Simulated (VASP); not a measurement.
A slab of MoTe₂ (12 atoms) lies on a slab of Pd (28 atoms), which is strained to the upper slab's lattice; vacuum lies outside, and all atoms relax. 3 lateral placings were started. The work of adhesion counts from the two slabs relaxed apart in the same cell; bare or polar faces keep loose bonds or charge there, which raises it. Method: PBE GGA with D3 dispersion (Becke-Johnson damping), VASP's PBE PAW potentials (set 64) (plane waves; VASP). Settings: PREC = Normal, LREAL = Auto, 350 eV cut-off, 4×4×1 Γ-centred mesh, first-order Methfessel-Paxton smearing of 0.10 eV, potentials Pd Te Mo.

The placing of lowest energy ends as:

```xyz
40
Lattice="7.0400 0.0000 0.0000 -3.5200 6.0968 0.0000 0.0000 0.0000 28.2394" Properties=species:S:1:pos:R:3 pbc="T T T"
Pd     0.0000     0.0000     7.4642
Pd     0.5030     1.4501     9.8057
Pd     1.5129     0.2979    12.1265
Pd     0.0000     0.0000    14.4227
Pd    -0.5035     2.6134     7.4643
Pd     0.0000     4.0645     9.8026
Pd     0.9950     2.8989    12.1244
Pd    -0.5168     2.6189    14.4784
Pd    -1.0050     5.2261     7.4643
Pd     3.0175     0.5811     9.8155
Pd     0.5120     5.5091    12.1244
Pd    -0.9936     5.2349    14.4784
Pd     2.0128     1.7421     7.4692
Pd     2.5145     3.1930     9.8155
Pd     3.5200     2.0323    12.1402
Pd     2.0056     1.7451    14.4926
Pd     1.5084     4.3541     7.4643
Pd     2.0127     5.8073     9.8057
Pd     3.0216     4.6377    12.1265
Pd     1.5104     4.3398    14.4784
Pd     4.5249     0.8721     7.4692
Pd     5.0280     2.3227     9.8155
Pd     6.0256     1.1612    12.1265
Pd     4.5259     0.8644    14.4926
Pd     4.0223     3.4827     7.4692
Pd    -2.5156     4.9362     9.8057
Pd    -1.5070     3.7856    12.1244
Pd     4.0285     3.4873    14.4926
Te     1.7644     3.0433    20.5135
Te     1.7579     3.0383    16.8733
Te     3.5222     0.0063    20.5135
Te     3.5298     0.0032    16.8733
Te     5.2734     3.0472    20.5135
Te     5.2723     3.0553    16.8733
Te     0.0000     0.0000    20.4888
Te     0.0000     0.0000    16.9727
Mo     3.5200     2.0323    18.6951
Mo     1.7366     5.0665    18.7044
Mo    -0.0006     2.0596    18.7044
Mo    -1.7360     5.0675    18.7044
```

Give the work of adhesion of this placing, and how much the placing matters.

1.98 J/m²; the other placings bind by up to 0.01 J/m² less. This is a chemically bonded contact.
```json
[
 {"placing": "1", "work of adhesion (J/m²)": "1.97", "distance between the slabs (Å)": "2.27", "work function on the MoTe2 side (eV)": "4.35", "on the Pd side (eV)": "5.32"},
 {"placing": "2", "work of adhesion (J/m²)": "1.97", "distance between the slabs (Å)": "2.33", "work function on the MoTe2 side (eV)": "4.35", "on the Pd side (eV)": "5.32"},
 {"placing": "3", "work of adhesion (J/m²)": "1.98", "distance between the slabs (Å)": "2.38", "work function on the MoTe2 side (eV)": "4.35", "on the Pd side (eV)": "5.32"}
]
```

Runs of the series that failed, ran out of time, didn't relax or are held back are left out.
